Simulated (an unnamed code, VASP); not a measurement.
## NbTe2 in two plane-wave programs

Aim: how closely do two programs agree when they are given the same cell, functional and k mesh? The structure shown is the start of the unnamed-code relaxation below; VASP solves that cell, so the two are compared at the walk's first step.

Program: the unnamed code. Level of theory: plane waves, with VASP 6.6.1 beside it; PBEsol. Results are calculated unless marked as measured.

**1. The structure**

The cell holds 12 atoms: 4 Nb and 8 Te. Its edges and angles: a = 6.268 Å, b = 7.238 Å, c = 31.000 Å, α = 90.0°, β = 90.0°, γ = 90.0°. It derives from NbTe2. Vacuum lies along c.

**2. The unnamed code: relaxation, PBEsol**

The unnamed code runs on its PAW soft_1 files.

The two programs are compared at the cell with which this relaxation starts, whose forces are those of its first step.

Input file input.yaml:

```yaml
crystal:
  lattice:
    - [5.428519215, -3.1341570301, 0.0]
    - [3.61901281, 6.2683140602, 0.0]
    - [0.0, 0.0, 31.0]
  atoms:
    - { symbol: Nb, position: [0.8415716686, 0.2584415868, 0.3225806452] }
    - { symbol: Nb, position: [0.325094998, 0.5084415868, 0.3225806452] }
    - { symbol: Nb, position: [0.825094998, 0.7415584132, 0.3225806452] }
    - { symbol: Nb, position: [0.3415716686, -0.0084415868, 0.3225806452] }
    - { symbol: Te, position: [0.1698731008, 0.2492645181, 0.3815723601] }
    - { symbol: Te, position: [0.6634602326, 0.4992645181, 0.382462358] }
    - { symbol: Te, position: [0.1634602326, 0.7507354819, 0.382462358] }
    - { symbol: Te, position: [0.6698731008, 0.0007354819, 0.3815723601] }
    - { symbol: Te, position: [0.1698731008, 0.2492645181, 0.2635889303] }
    - { symbol: Te, position: [0.6634602326, 0.4992645181, 0.2626989324] }
    - { symbol: Te, position: [0.1634602326, 0.7507354819, 0.2626989324] }
    - { symbol: Te, position: [0.6698731008, 0.0007354819, 0.2635889303] }
  periodic: [true, true, false]
kpoints:
  mp_grid: { grid: [6, 6, 1] }
hamiltonian:
  xc: pbesol
  pseudopotentials: { kind: paw, paw: { folder: soft_1 }, xc_functional: pbe }
scf:
  occupations: { method: methfessel_paxton, width: 0.2 }
output:
  forces: true
  stress: true
  eigenvalues: true
  write_density: true
  write_potential: true
  elf: true
  volumetric_format: npy
relax:
  adjacent_minimum: "off"
  f_tol: 0.002
  max_steps: 120
  cell: { stress_2d_tol: 0.005 }
```

Launch:

```sh
$ dft run input.yaml --threads 8 --pin off --max-ram 16384MiB --backend cpu --events-out ev --progress --plain --runs-dir out
```

Numbers of over 12 decimals in the logs are rounded to 6 here.

What it wrote:

```text
Engine: dft, aarch64-unknown-linux-gnu
Pseudopotentials: kind: paw
Pseudopotential: Nb, paw, valence charge 13, recommended cutoff 420 eV (normal), soft_1/Nb.paw
Pseudopotential: Te, paw, valence charge 16, recommended cutoff 420 eV (normal), soft_1/Te.paw
Functional definition: PBEsol
  exchange = pbesol_x
  correlation = pbesol_c
Crystal: 12 atoms, lattice volume = 1406.477 Å³
Basis set: ecut = 420 eV, 27463 PW (Γ), exchange–correlation on 90×100×432 points (8 copies of the dense FFT grid, shifted against one another)
Bands: 108, of which v1, the nominal top of the filled ones, is band 90 counted from 1 (89 counted from 0)
Symmetry: 4 space group operations
Space group: Pmc21 (ITA 26), of the structure as read, at distance tolerance 1.1e-4 Å
k-points: 16 of 36 (time reversal used)
Non-local potential: Nb, projectors of the file, l = 0: 3, l = 1: 2, l = 2: 2, l = 3: 1
Non-local potential: Te, projectors of the file, l = 0: 2, l = 1: 2, l = 2: 2, l = 3: 1
PAW form: soft (Blöchl's): semilocal exchange-correlation on the pseudo side does not see the compensation charge
PAW frozen core: Nb, regenerated for the run's functional, and the local potential with it (the file was generated under x = pbe(κ = 0.804, μ = 0.219515), c = pbe(β = 0.066725))
PAW frozen core: Te, regenerated for the run's functional, and the local potential with it (the file was generated under x = pbe(κ = 0.804, μ = 0.219515), c = pbe(β = 0.066725))
PAW one-centre angular grid: Nb, 590 points (default); XC on 64 Gauss nodes
PAW one-centre angular grid: Te, 590 points (default); XC on 64 Gauss nodes
Initial density: superposition of atomic densities (neutral atoms: chi_scale 0, normalization atom)
Initial wavefunctions: pseudopotential atomic-orbital guess
Functional: x = pbesol(κ = 0.804, μ = 0.123457), c = pbesol(β = 0.046)
SCF iter   1: F=—  HF=-73203.028815 eV  |F-HF|=—  |Δ(HF+E_count)|=         —  Δρ=2.36e-2  dr2=1.25e1  ethr=3.10e-3  ⟨swp⟩=13.7  Hψ=9939  notcnv=0
preconditioner: auto → LDOS  [metal: Δε(μ)=0.049 eV  Ē_g=7.369 eV  σ=0.200 eV  W_gap=0.20  n_scr=156 (ndim 8)  ℏωp=8.2 eV  f_vac=0.741  D(μ)=9.37/eV (n_scr^D=34)  β→1.0]
SCF iter   2: F=—  HF=-73200.369782 eV  |F-HF|=—  |Δ(HF+E_count)|=    2.66e0  S|Δr|=    0.00e0  Δρ=1.37e-2  dr2=3.15e0  ethr=3.10e-3  ⟨swp⟩=4.0  Hψ=4191  notcnv=0  defer=162
SCF iter   3: F=—  HF=-73199.694123 eV  |F-HF|=—  |Δ(HF+E_count)|=   6.76e-1  S|Δr|=    0.00e0  Δρ=5.21e-3  dr2=5.27e-1  ethr=1.75e-3  ⟨swp⟩=3.7  Hψ=3840  notcnv=0  defer=162
SCF iter   4: F=—  HF=-73199.578310 eV  |F-HF|=—  |Δ(HF+E_count)|=   1.16e-1  S|Δr|=    0.00e0  Δρ=1.36e-3  dr2=4.48e-2  ethr=2.93e-4  ⟨swp⟩=3.4  Hψ=3830  notcnv=0  defer=162
SCF iter   5: F=—  HF=-73199.570743 eV  |F-HF|=—  |Δ(HF+E_count)|=   7.57e-3  S|Δr|=    0.00e0  Δρ=2.72e-4  dr2=1.17e-3  ethr=2.49e-5  ⟨swp⟩=3.0  Hψ=2582  notcnv=0  defer=162
SCF iter   6: F=—  HF=-73199.570615 eV  |F-HF|=—  |Δ(HF+E_count)|=   1.28e-4  S|Δr|=    0.00e0  Δρ=8.57e-5  dr2=2.91e-4  ethr=6.52e-7  ⟨swp⟩=4.2  Hψ=4149  notcnv=0  defer=162
SCF iter   7: F=—  HF=-73199.570616 eV  |F-HF|=—  |Δ(HF+E_count)|=   9.50e-7  S|Δr|=    0.00e0  Δρ=2.81e-5  dr2=2.51e-5  ethr=1.62e-7  ⟨swp⟩=2.9  Hψ=2261  notcnv=0  defer=162
SCF iter   8: F=—  HF=-73199.570433 eV  |F-HF|=—  |Δ(HF+E_count)|=   1.83e-4  S|Δr|=    0.00e0  Δρ=1.16e-5  dr2=5.33e-6  ethr=1.39e-8  ⟨swp⟩=2.5  Hψ=2561  notcnv=0  defer=162
SCF iter   9: F=—  HF=-73199.570435 eV  |F-HF|=—  |Δ(HF+E_count)|=   1.37e-6  S|Δr|=    0.00e0  Δρ=2.76e-6  dr2=2.23e-7  ethr=2.96e-9  ⟨swp⟩=2.9  Hψ=2533  notcnv=0  defer=162
SCF iter  10: F=-73199.570435 eV  HF=-73199.570435 eV  |F-HF|=2.47e-8  |Δ(HF+E_count)|=   1.90e-7  S|Δr|=    0.00e0  Δρ=1.44e-6  dr2=7.96e-8  ethr=5.56e-11  ⟨swp⟩=30.1  Hψ=20467  notcnv=0
SCF 1 converged in 10 iterations: F = -73199.570435 eV  dr2 = 7.96e-8
  greatest PAW one-centre occupation: 0.998 electrons in one spin orbital (limit 2), on the Te atom at site 5 (counted from 0), in its partial waves of l = 2
relax step   1: F+E_penalty+E_count = -73199.57043467 eV  Δ(F+E_penalty+E_count) = +0.000e0 eV  max|allowed force component| = 1.587e-1 eV/Å  Δτ_max = 0.0000 Å  P = -0.200 N/m  Ω = 1406.477 Å³  fix = [c, alpha, beta]  reactions: c -0.000 N/m  (10 SCF iters, dr2 threshold 1.00e-7 eV, accepted)
Crystal: 12 atoms, lattice volume = 1387.451 Å³
Basis set: ecut = 420 eV, 27075 PW (Γ), exchange–correlation on 90×100×432 points (8 copies of the dense FFT grid, shifted against one another)
Initial density: handed on by an earlier stage of this run
Initial wavefunctions: those handed on with the density
iter 1 solved again at ethr=9.32e-6 eV; its pass at ethr=3.10e-3 eV (dr2=1.68e-2 eV) is discarded
SCF iter   1: F=—  HF=-73199.577103 eV  |F-HF|=—  |Δ(HF+E_count)|=         —  Δρ=1.36e-3  dr2=1.72e-2  ethr=9.32e-6  ⟨swp⟩=3.7  Hψ=11078  notcnv=0
[...]
basis re-selected at this cell: Δ(F+E_penalty+E_count) = +1.502e-3 eV, ΔP = -0.001 N/m vs the last step (what re-selecting the basis moved, of the pressure what is left beyond the Pulay correction that the steps carried, after the strain that the cell walked since its last selection, with what the two solves' SCF thresholds leave and, on support functions, any second-order correction that the steps lacked; it is no m [...]
SCF converged after 7 iterations
Stability not checked: this state was not tested for a lower state beside it, because cold or Methfessel-Paxton smearing, or corrected tetrahedra, fill the levels in a way that the test cannot read (fill_not_monotonic; see scf.lower_state_search)
Free energy (F): -73199.604394 eV
Harris-Foulkes:  -73199.604394 eV  (|F-HF|=2.18e-10)
Internal energy: -73199.624770 eV  (E = F + TS)
E sigma→0 (E₀):  -73199.609488 eV
Entropy (-TS):   0.020376 eV (1.698 meV/atom)
Fermi energy:    -4.948260 eV
--- Per-component energies (eV) ---
  E_band       = -5266.571898
  E_kinetic    = 2874.812679
  E_local      = -401385.111934  (includes V_loc(G=0)·N_el)
  E_nonlocal   = 938.245211
  E_hartree    = 198788.397760
  E_xc         = -1630.800454
  E_vxc        = -1615.791440  (∫ρ·V_xc dr)
  E_paw        = -48860.819101  (= ΣΔE_a)
  E_vpaw       = -3655.522755  (= ΣTr[D̂ρ^β])
  E_aug_tail   = 0.000829  (compensation charges beyond the density's cutoff)
  E_ewald      = 176071.896913
  E_core_change = 3.753328  (= ΣΔE_core)
  E_smearing   = 0.020376  (= −TS)
  E_closure    = 0.000000  (closes the sum)
  Σ components = -73199.604394   (vs F -73199.604394, Δ=0.00e0)
--- Forces (eV/Å), atoms counted from 1 ---
  atom   1  Nb    -0.00018719    -0.00015791     0.00000000
  atom   2  Nb     0.00018105     0.00078879     0.00000000
  atom   3  Nb    -0.00059259    -0.00055119     0.00000000
  atom   4  Nb     0.00004316     0.00024107     0.00000000
  atom   5  Te    -0.00011118     0.00007876    -0.00000026
  atom   6  Te     0.00061541     0.00047383     0.00009096
  atom   7  Te    -0.00010265    -0.00076988     0.00009096
  atom   8  Te    -0.00012380     0.00005690    -0.00000026
  atom   9  Te    -0.00011118     0.00007876     0.00000026
  atom  10  Te     0.00061541     0.00047383    -0.00009096
  atom  11  Te    -0.00010265    -0.00076988    -0.00009096
  atom  12  Te    -0.00012380     0.00005690     0.00000026
  max |Σ_I F_I| component: 9.07e-9 eV/Å
--- 2D stress c σ (N/m, compression-positive) ---
       -0.000463      -0.000050      -0.000000
       -0.000050      -0.000521       0.000000
       -0.000000       0.000000      -0.000000
  P = ½ c Tr σ = -0.0005 N/m
--- Band table (eV; the first three rows and the last of 16) ---
  k-point 0: bands = [... 86 lower, -5.2867, -5.1488, -5.1206, -5.0972, -4.7689, -4.6989, -3.1986, -2.9953, ... 14 higher]
  k-point 1: bands = [... 86 lower, -5.2412, -5.1945, -5.1608, -4.9853, -4.7802, -4.5739, -3.3731, -3.0337, ... 14 higher]
  k-point 2: bands = [... 86 lower, -5.6630, -5.2987, -5.2066, -4.8700, -4.7676, -4.4425, -3.4438, -3.1346, ... 14 higher]
  k-point 15: bands = [... 86 lower, -5.8718, -5.8718, -5.3620, -5.3620, -4.6907, -4.6907, -3.5762, -3.5762, ... 14 higher]
  ° read free of the cell's end (the report's vacuum.weakly_bound_levels)
--- Relaxed structure (14 steps of the walk, 13 accepted, 1 SCFs on fresh bases) ---
  F+E_penalty+E_count = -73199.60439430 eV   max|allowed force component| = 7.888e-4 eV/Å   (the final SCF, on the basis selected at the relaxed cell)
  cell:  # Å, volume = 1373.0011 Å³
    - [5.333377, -3.079227, 0]
    - [3.595899, 6.228280, 0]
    - [0, 0, 31.0]
  atoms:
    - { symbol: Nb, position: [0.846982, 0.256278, 0.3225806452] }
    - { symbol: Nb, position: [0.317886, 0.518278, 0.3225806452] }
    - { symbol: Nb, position: [0.817886, 0.731722, 0.3225806452] }
    - { symbol: Nb, position: [0.346982, -0.00627835, 0.3225806452] }
    - { symbol: Te, position: [0.173017, 0.250143, 0.382426] }
    - { symbol: Te, position: [0.661216, 0.498115, 0.383735] }
    - { symbol: Te, position: [0.161216, 0.751885, 0.383735] }
    - { symbol: Te, position: [0.673017, -0.000142718, 0.382426] }
    - { symbol: Te, position: [0.173017, 0.250143, 0.262735] }
    - { symbol: Te, position: [0.661216, 0.498115, 0.261426] }
    - { symbol: Te, position: [0.161216, 0.751885, 0.261426] }
    - { symbol: Te, position: [0.673017, -0.000142718, 0.262735] }
```

Run time: 11 min. Hardware: 8 threads of Arm Neoverse V2, shared host; peak memory 5.9 GiB.

Reading the cycles: dr2 is the Hartree energy of the density residual (eV), the measure of convergence; HF is the Harris–Foulkes estimate of the energy, which meets the free energy F at convergence.

[end of part 1 of 2]

[Lines on the potential files, build, host, timing and source positions are cut from VASP's logs without a mark.]

[Logs are printed without paths, hosts, clocks, repeated set-up lines and the standing remarks that a program may print on its own settings, such as how far it seeks lower states.]

[Hosts, paths, dates, database ids (printed as entryN), source tags and the programs' standing remarks are cut or masked in the printed files.]

[VASP runs that did not converge can be left out without a line of their own.]
